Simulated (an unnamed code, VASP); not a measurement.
## SnS2: VASP beside the unnamed code

Wanted: the spread between two codes on one cell, functional and k mesh. The cell is taken from a series of runs on this material, whose earlier steps may have relaxed, scaled, displaced or heated it; both programs get it as it stands.

Method: plane waves, with VASP 6.6.1 beside it; PBE, in the unnamed code.

**1. Set-up**

The cell holds 3 atoms: 1 Sn and 2 S. Cell: a = 3.664 Å, b = 3.664 Å, c = 29.504 Å, α = 90.0°, β = 90.0°, γ = 120.0°. Vacuum lies along c.

Structure file:

```cif
data_structure
_symmetry_space_group_name_H-M 'P 1'
_symmetry_Int_Tables_number 1
_cell_length_a 3.6645
_cell_length_b 3.6645
_cell_length_c 29.5040
_cell_angle_alpha 90.000
_cell_angle_beta 90.000
_cell_angle_gamma 120.000
_cell_volume 343.11
loop_
_atom_site_label
_atom_site_type_symbol
_atom_site_fract_x
_atom_site_fract_y
_atom_site_fract_z
_atom_site_occupancy
Sn1 Sn 0.00000 0.00000 0.33894 1
S2 S 0.33333 0.66667 0.38948 1
S3 S 0.66667 0.33333 0.28840 1
```

**2. VASP: zone-centre phonons, PBE, pair 1**

Second derivatives magnify differences that forces hide, and they need a tight electronic threshold.

Lines of VASP's logs that name or quote its potential files are left out.

Contents of INCAR:

```
SYSTEM = SnS2
PREC = Accurate
ENCUT = 500
EDIFF = 1E-08
NELM = 120
ISMEAR = 0
SIGMA = 0.01
LREAL = .FALSE.
ALGO = Normal
GGA = PE
NBANDS = 19
LORBIT = 11
LWAVE = .FALSE.
LCHARG = .FALSE.
ISIF = 2
IBRION = 8
LASPH = .TRUE.
GGA_COMPAT = .FALSE.
EFERMI = MIDGAP
NELMDL = -8
KPAR = 2
```

Contents of POSCAR:

```
SnS2
1.0
    3.6644609708      0.0000000000      0.0000000000
   -1.8322304854      3.1735162919      0.0000000000
    0.0000000000      0.0000000000     29.5040000000
Sn S
1 2
Direct
    0.0000000000      0.0000000000      0.3389370933
    0.3333333333      0.6666666667      0.3894778003
    0.6666666667      0.3333333333      0.2883963863
```

Contents of KPOINTS:

```
Automatic mesh
0
Gamma
9 9 1
0 0 0
```

The projector-augmented-wave data sets are Sn_d and S (PBE family, release 64).

On the command line:

```bash
$ mpirun -np 2 vasp_std
```

Numbers of over 12 decimals in the logs are rounded to 6 here.

What it wrote:

```text
[banner, memory and clock lines left out]
running    2 mpi-ranks, on    1 nodes
 distrk:  each k-point on    1 cores,    2 groups
 distr:  one band on    1 cores,    1 groups

 POSCAR found type information on POSCAR SnS
 POSCAR found :  2 types and       3 ions
 LDA part: xc-table for (Slater+PW92), standard interpolation
 POSCAR, INCAR and KPOINTS ok, starting setup
 FFT: planning ... GRIDC
 FFT: planning ... GRID_SOFT
 FFT: planning ... GRID
 WAVECAR not read
 entering main loop
       N       E                     dE             d eps       ncg     rms          rms(c)
DAV:   1     0.182957944571E+03    0.18296E+03   -0.10496E+04   544   0.101E+03
DAV:   2     0.998518071444E+01   -0.17297E+03   -0.16790E+03   594   0.226E+02
DAV:   3    -0.130675746939E+02   -0.23053E+02   -0.22987E+02   588   0.939E+01
DAV:   4    -0.137126773408E+02   -0.64510E+00   -0.64446E+00   674   0.190E+01
DAV:   5    -0.137238758365E+02   -0.11198E-01   -0.11198E-01   698   0.243E+00
DAV:   6    -0.137241240385E+02   -0.24820E-03   -0.24820E-03   679   0.284E-01
DAV:   7    -0.137241289216E+02   -0.48832E-05   -0.48832E-05   706   0.399E-02
DAV:   8    -0.137241290331E+02   -0.11148E-06   -0.11133E-06   674   0.566E-03    0.830E+00
DAV:   9    -0.132323010535E+02    0.49183E+00   -0.11089E+00   693   0.112E+01    0.609E+00
DAV:  10    -0.132216824884E+02    0.10619E-01   -0.48506E-01   585   0.460E+00    0.903E-01
DAV:  11    -0.132062904997E+02    0.15392E-01   -0.83574E-02   642   0.283E+00    0.701E-01
DAV:  12    -0.132068123828E+02   -0.52188E-03   -0.53046E-03   523   0.474E-01    0.158E-01
DAV:  13    -0.132068334892E+02   -0.21106E-04   -0.63081E-04   654   0.250E-01    0.104E-01
DAV:  14    -0.132069009763E+02   -0.67487E-04   -0.12643E-04   550   0.724E-02    0.330E-02
[...]
DAV:  22    -0.132070585877E+02   -0.37638E-05   -0.50611E-08   512   0.848E-04    0.917E-04
DAV:  23    -0.132070605374E+02   -0.19497E-05   -0.36874E-08   515   0.568E-04    0.589E-04
DAV:  24    -0.132070614629E+02   -0.92553E-06   -0.11279E-08   484   0.416E-04    0.104E-04
DAV:  25    -0.132070617324E+02   -0.26950E-06   -0.11357E-09   552   0.167E-04    0.140E-04
DAV:  26    -0.132070620832E+02   -0.35074E-06   -0.33072E-09   490   0.173E-04    0.346E-05
DAV:  27    -0.132070621717E+02   -0.88554E-07   -0.42149E-10   516   0.891E-05    0.512E-05
DAV:  28    -0.132070622019E+02   -0.30159E-07    0.71575E-11   502   0.588E-05    0.128E-05
DAV:  29    -0.132070622061E+02   -0.42687E-08    0.26786E-10   448   0.280E-05
   1 F= -.13207062E+02 E0= -.13207062E+02  d E =0.000000E+00
 Linear response reoptimize wavefunctions to high precision
DAV:   1    -0.132070622089E+02   -0.27435E-08    0.29960E-10   483   0.207E-05
DAV:   2    -0.132070622089E+02   -0.50932E-10    0.30929E-10   372   0.716E-06
 Linear response DOF=           4
 Linear response progress:
  Degree of freedom:   1/  4
       N       E                     dE             d eps       ncg     rms          rms(c)
RMM:   1    -0.206888043285E+00   -0.20689E+00    0.94725E-01  1140   0.141E+01
RMM:   2    -0.212151487047E+00   -0.52634E-02   -0.15473E-02  1711   0.969E-01    0.100E-01
RMM:   3    -0.212003421690E+00    0.14807E-03   -0.13625E-03  1848   0.256E-01    0.567E-02
RMM:   4    -0.211668941451E+00    0.33448E-03   -0.14308E-04  1865   0.891E-02    0.223E-02
RMM:   5    -0.211557032289E+00    0.11191E-03   -0.25003E-05  1882   0.355E-02    0.643E-03
RMM:   6    -0.211561292784E+00   -0.42605E-05   -0.30333E-06  2045   0.134E-02    0.211E-03
RMM:   7    -0.211569411103E+00   -0.81183E-05   -0.41525E-07  2066   0.508E-03    0.483E-04
RMM:   8    -0.211573450798E+00   -0.40397E-05   -0.11417E-07  2135   0.214E-03    0.809E-05
RMM:   9    -0.211573827458E+00   -0.37666E-06    0.56795E-08  2062   0.906E-04    0.623E-05
RMM:  10    -0.211573829620E+00   -0.21613E-08    0.18426E-08  2154   0.400E-04    0.341E-05
 first order change of Fermi-energy   0.50226E-04
 force on displaced ion       1 direction 1 :  -6.010   0.000   0.000
 Linear response progress:
  Degree of freedom:   2/  4
       N       E                     dE             d eps       ncg     rms          rms(c)
RMM:   1    -0.238655735996E+00   -0.23866E+00    0.10215E+00   567   0.147E+01
RMM:   2    -0.242508745117E+00   -0.38530E-02   -0.17606E-02   844   0.968E-01    0.203E-01
RMM:   3    -0.241191812851E+00    0.13169E-02   -0.15892E-03   919   0.305E-01    0.108E-01
RMM:   4    -0.240403078156E+00    0.78873E-03   -0.39003E-04   899   0.131E-01    0.513E-02
RMM:   5    -0.239963747121E+00    0.43933E-03   -0.13788E-04   922   0.761E-02    0.195E-02
RMM:   6    -0.239893048668E+00    0.70698E-04   -0.32961E-05   965   0.319E-02    0.810E-03
RMM:   7    -0.239974886642E+00   -0.81838E-04   -0.56504E-06   915   0.128E-02    0.125E-03
RMM:   8    -0.239983003453E+00   -0.81168E-05   -0.11598E-06   981   0.442E-03    0.913E-04
RMM:   9    -0.239989587216E+00   -0.65838E-05    0.23718E-06   929   0.178E-03    0.262E-04
RMM:  10    -0.239990162333E+00   -0.57512E-06   -0.93508E-07   972   0.725E-04    0.191E-04
RMM:  11    -0.239991080786E+00   -0.91845E-06    0.11298E-06   878   0.650E-04    0.227E-04
RMM:  12    -0.239989895243E+00    0.11855E-05    0.28719E-07   938   0.283E-04    0.118E-04
RMM:  13    -0.239989195373E+00    0.69987E-06   -0.13892E-06   939   0.163E-04    0.848E-05
RMM:  14    -0.239989221331E+00   -0.25958E-07    0.47760E-07   949   0.861E-05    0.455E-05
RMM:  15    -0.239989391949E+00   -0.17062E-06    0.10815E-07   930   0.525E-05    0.327E-05
RMM:  16    -0.239989464671E+00   -0.72722E-07   -0.29342E-08   929   0.366E-05    0.923E-06
RMM:  17    -0.239989523861E+00   -0.59190E-07    0.27323E-08   899   0.323E-05    0.100E-05
RMM:  18    -0.239989466156E+00    0.57704E-07    0.18651E-08   897   0.293E-05    0.306E-06
RMM:  19    -0.239989478262E+00   -0.12105E-07   -0.10635E-08   953   0.116E-05    0.161E-06
RMM:  20    -0.239989470566E+00    0.76955E-08   -0.47197E-09   874   0.947E-06    0.707E-07
 first order change of Fermi-energy   0.26018E-03
 force on displaced ion       1 direction 3 :  -0.000   0.000 -18.873
 Linear response progress:
  Degree of freedom:   3/  4
       N       E                     dE             d eps       ncg     rms          rms(c)
RMM:   1    -0.101606293474E+00   -0.10161E+00    0.15433E-02  3600   0.186E+00
RMM:   2    -0.100898016290E+00    0.70828E-03   -0.33013E-03  2802   0.378E-01    0.126E-01
RMM:   3    -0.101276745722E+00   -0.37873E-03   -0.33083E-04  2991   0.121E-01    0.572E-02
RMM:   4    -0.101653478609E+00   -0.37673E-03   -0.84894E-05  3077   0.574E-02    0.149E-02
RMM:   5    -0.101733831251E+00   -0.80353E-04   -0.70535E-06  3203   0.187E-02    0.716E-03
RMM:   6    -0.101715478901E+00    0.18352E-04   -0.11607E-06  3187   0.634E-03    0.324E-03
RMM:   7    -0.101728865670E+00   -0.13387E-04   -0.54994E-07  3184   0.267E-03    0.379E-04
RMM:   8    -0.101726614540E+00    0.22511E-05    0.18872E-07  3425   0.806E-04    0.184E-04
RMM:   9    -0.101725856179E+00    0.75836E-06   -0.18528E-07  3309   0.287E-04    0.346E-05
RMM:  10    -0.101726417297E+00   -0.56112E-06   -0.33576E-07  3431   0.110E-04    0.256E-05
RMM:  11    -0.101726435761E+00   -0.18464E-07    0.48741E-07  3511   0.435E-05    0.106E-05
RMM:  12    -0.101726395783E+00    0.39977E-07    0.21485E-08  3442   0.216E-05    0.260E-06
RMM:  13    -0.101726406409E+00   -0.10625E-07   -0.55367E-08  3180   0.137E-05    0.914E-07
RMM:  14    -0.101726407510E+00   -0.11009E-08    0.80173E-09  2546   0.110E-05    0.318E-07
 first order change of Fermi-energy  -0.39738E-04
 force on displaced ion       2 direction 1 :  -3.550  -0.000  -0.001
 Linear response progress:
  Degree of freedom:   4/  4
       N       E                     dE             d eps       ncg     rms          rms(c)
RMM:   1    -0.143874550073E+00   -0.14387E+00    0.31288E-03  1042   0.196E+00
RMM:   2    -0.140741547443E+00    0.31330E-02   -0.33570E-03   880   0.345E-01    0.183E-01
RMM:   3    -0.140556234078E+00    0.18531E-03   -0.37894E-04   895   0.116E-01    0.743E-02
RMM:   4    -0.140547219952E+00    0.90141E-05   -0.92442E-05   924   0.551E-02    0.354E-02
RMM:   5    -0.140564288389E+00   -0.17068E-04   -0.23398E-05   918   0.270E-02    0.128E-02
RMM:   6    -0.140550052122E+00    0.14236E-04   -0.29279E-06   939   0.976E-03    0.424E-03
RMM:   7    -0.140543847620E+00    0.62045E-05   -0.62241E-07   900   0.457E-03    0.948E-04
RMM:   8    -0.140547145848E+00   -0.32982E-05   -0.60662E-08   892   0.173E-03    0.605E-04
RMM:   9    -0.140548508120E+00   -0.13623E-05    0.34026E-07   912   0.667E-04    0.281E-04
RMM:  10    -0.140549014201E+00   -0.50608E-06    0.93699E-07   844   0.545E-04    0.143E-04
RMM:  11    -0.140549313751E+00   -0.29955E-06   -0.48207E-09   990   0.249E-04    0.847E-05
RMM:  12    -0.140550286084E+00   -0.97233E-06   -0.55130E-07   931   0.353E-04    0.753E-05
RMM:  13    -0.140550634456E+00   -0.34837E-06   -0.56311E-07   948   0.179E-04    0.246E-05
RMM:  14    -0.140550774878E+00   -0.14042E-06   -0.30681E-07   885   0.144E-04    0.957E-06
RMM:  15    -0.140550877232E+00   -0.10235E-06    0.43795E-07   924   0.673E-05    0.778E-06
RMM:  16    -0.140550912935E+00   -0.35702E-07    0.19802E-07   918   0.517E-05    0.442E-06
RMM:  17    -0.140550912635E+00    0.29992E-09    0.17760E-08   913   0.410E-05    0.222E-06
 first order change of Fermi-energy   0.99224E-01
 force on displaced ion       2 direction 3 :   0.000   0.000 -10.041
 Linear response finished
```

From OUTCAR (step 2):

```text
ion  position               nearest neighbor table
   1  0.000  0.000  0.339-   3 2.59   2 2.59   3 2.59   2 2.59   3 2.59   2 2.59
   2  0.333  0.667  0.389-   1 2.59   1 2.59   1 2.59
   3  0.667  0.333  0.288-   1 2.59   1 2.59   1 2.59

  LATTYP: Found a hexagonal cell.
 ALAT       =     3.6644609708
 C/A-ratio  =     8.0513887950

 Subroutine GETGRP returns: Found 12 space group operations
 (whereof  6 operations were pure point group operations)

The static configuration has the point symmetry C_3v.
 The point group associated with its full space group is D_3d.

 Found     12 irreducible k-points:

   k-points           NKPTS =     12   k-points in BZ     NKDIM =     12   number of bands    NBANDS=     19

   dimension x,y,z NGX =    28 NGY =   28 NGZ =  216
   dimension x,y,z NGXF=    56 NGYF=   56 NGZF=  432

   ENCUT  =  500.0 eV  36.75 Ry    6.06 a.u.   6.68  6.68 53.79*2*pi/ulx,y,z

   NELECT =      26.0000    total number of electrons

 k-points in reciprocal lattice and weights: Automatic mesh
   0.00000000  0.00000000  0.00000000       0.012
   0.11111111  0.00000000  0.00000000       0.074
   0.22222222 -0.00000000  0.00000000       0.074
   0.33333333 -0.00000000  0.00000000       0.074
   0.44444444 -0.00000000  0.00000000       0.074
   0.11111111  0.11111111  0.00000000       0.074
   0.22222222  0.11111111  0.00000000       0.148
   0.33333333  0.11111111  0.00000000       0.148
   0.44444444  0.11111111  0.00000000       0.074
   0.22222222  0.22222222  0.00000000       0.074
   0.33333333  0.22222222  0.00000000       0.148
   0.33333333  0.33333333  0.00000000       0.025

 average (electrostatic) potential at core
       1-110.8663       2 -94.7947       3 -94.7947

  Total        0.5972347      0.5972347     -0.0462797      0.0000000     -0.0000000      0.0000000
  in kB        2.7888420      2.7888420     -0.2161075      0.0000000     -0.0000000      0.0000000
  external PRESSURE =       1.7871922 kB  Pullay stress =       0.0000000 kB

  energy-cutoff  :      500.00
  volume of cell :      343.11
      direct lattice vectors                 reciprocal lattice vectors
     3.664460971  0.000000000  0.000000000     0.272891432  0.157553941  0.000000000
    -1.832230485  3.173516292  0.000000000     0.000000000  0.315107883  0.000000000
     0.000000000  0.000000000 29.504000000     0.000000000  0.000000000  0.033893709

 POSITION                                       TOTAL-FORCE (eV/Angst)
 -----------------------------------------------------------------------------------
      0.00000      0.00000     10.00000         0.000000      0.000000     -0.000000
     -0.00000      2.11568     11.49115        -0.000000     -0.000000     -0.007485
      1.83223      1.05784      8.50885         0.000000      0.000000      0.007485
 -----------------------------------------------------------------------------------
    total drift:                                0.000000     -0.000000      0.000084

 Eigenvectors and eigenvalues of the dynamical matrix
 ----------------------------------------------------

   1 f  =   10.513791 THz    66.060097 2PiTHz  350.702316 cm-1    43.481526 meV
             X         Y         Z           dx          dy          dz
      0.000000  0.000000 10.000000    -0.000000    0.000000   -0.592889
     -0.000000  2.115678 11.491153    -0.000000   -0.000000    0.569422
      1.832230  1.057839  8.508847     0.000000   -0.000000    0.569422

   2 f  =    9.021016 THz    56.680716 2PiTHz  300.908710 cm-1    37.307908 meV
             X         Y         Z           dx          dy          dz
      0.000000  0.000000 10.000000     0.000000    0.000000    0.000000
     -0.000000  2.115678 11.491153    -0.000000    0.000000    0.707107
      1.832230  1.057839  8.508847    -0.000000   -0.000000   -0.707107

   3 f  =    5.918037 THz    37.184125 2PiTHz  197.404475 cm-1    24.475025 meV
             X         Y         Z           dx          dy          dz
      0.000000  0.000000 10.000000     0.000009   -0.594400    0.000000
     -0.000000  2.115678 11.491153    -0.000009    0.568634    0.000000
      1.832230  1.057839  8.508847    -0.000009    0.568634    0.000000

   4 f  =    5.918037 THz    37.184125 2PiTHz  197.404475 cm-1    24.475025 meV
             X         Y         Z           dx          dy          dz
      0.000000  0.000000 10.000000     0.594400    0.000009   -0.000000
     -0.000000  2.115678 11.491153    -0.568634   -0.000009   -0.000000
      1.832230  1.057839  8.508847    -0.568634   -0.000009    0.000000

   5 f  =    5.609534 THz    35.245741 2PiTHz  187.113911 cm-1    23.199158 meV
             X         Y         Z           dx          dy          dz
      0.000000  0.000000 10.000000    -0.000000    0.000000    0.000000
     -0.000000  2.115678 11.491153     0.000030   -0.707107    0.000000
      1.832230  1.057839  8.508847    -0.000030    0.707107    0.000000

   6 f  =    5.609534 THz    35.245741 2PiTHz  187.113911 cm-1    23.199158 meV
             X         Y         Z           dx          dy          dz
      0.000000  0.000000 10.000000     0.000000   -0.000000    0.000000
     -0.000000  2.115678 11.491153    -0.707107   -0.000030   -0.000000
      1.832230  1.057839  8.508847     0.707107    0.000030    0.000000

   7 f/i=    0.008435 THz     0.052997 2PiTHz    0.281353 cm-1     0.034883 meV
             X         Y         Z           dx          dy          dz
      0.000000  0.000000 10.000000     0.000000    0.000000    0.805285
     -0.000000  2.115678 11.491153    -0.000000    0.000000    0.419235
      1.832230  1.057839  8.508847    -0.000000   -0.000000    0.419235

   8 f/i=    0.015866 THz     0.099688 2PiTHz    0.529230 cm-1     0.065616 meV
             X         Y         Z           dx          dy          dz
      0.000000  0.000000 10.000000    -0.795500    0.117765   -0.000000
     -0.000000  2.115678 11.491153    -0.415773    0.061551    0.000000
      1.832230  1.057839  8.508847    -0.415773    0.061551    0.000000

   9 f/i=    0.015866 THz     0.099688 2PiTHz    0.529230 cm-1     0.065616 meV
             X         Y         Z           dx          dy          dz
      0.000000  0.000000 10.000000     0.117765    0.795500    0.000000
     -0.000000  2.115678 11.491153     0.061551    0.415773    0.000000
      1.832230  1.057839  8.508847     0.061551    0.415773    0.000000

 ELASTIC MODULI CONTR FROM IONIC RELAXATION (kBar)
 Direction    XX          YY          ZZ          XY          YZ          ZX
 --------------------------------------------------------------------------------
 XX         -39.1880    -38.5950    -92.6043      0.0000      4.3378     -0.0000
 YY         -38.5950    -39.1880    -92.6043      0.0000     -4.3378     -0.0000
 ZZ         -92.6043    -92.6043   -220.4996      0.0000     -0.0000     -0.0000
 XY           0.0000      0.0000      0.0000     -0.2965     -0.0000      5.4080
 YZ           4.3378     -4.3378     -0.0000     -0.0000    -63.4597      0.0000
 ZX          -0.0000     -0.0000     -0.0000      5.4080      0.0000    -98.6359
 --------------------------------------------------------------------------------
```

(Continued in part 2 of 2.)

[Lines on the potential files, build, host, timing and source positions are cut from VASP's logs without a mark.]

[Logs are printed without paths, hosts, clocks, repeated set-up lines and the standing remarks that a program may print on its own settings, such as how far it seeks lower states.]

[Hosts, paths, dates, database ids (printed as entryN), source tags and the programs' standing remarks are cut or masked in the printed files.]

[VASP runs that did not converge can be left out without a line of their own.]
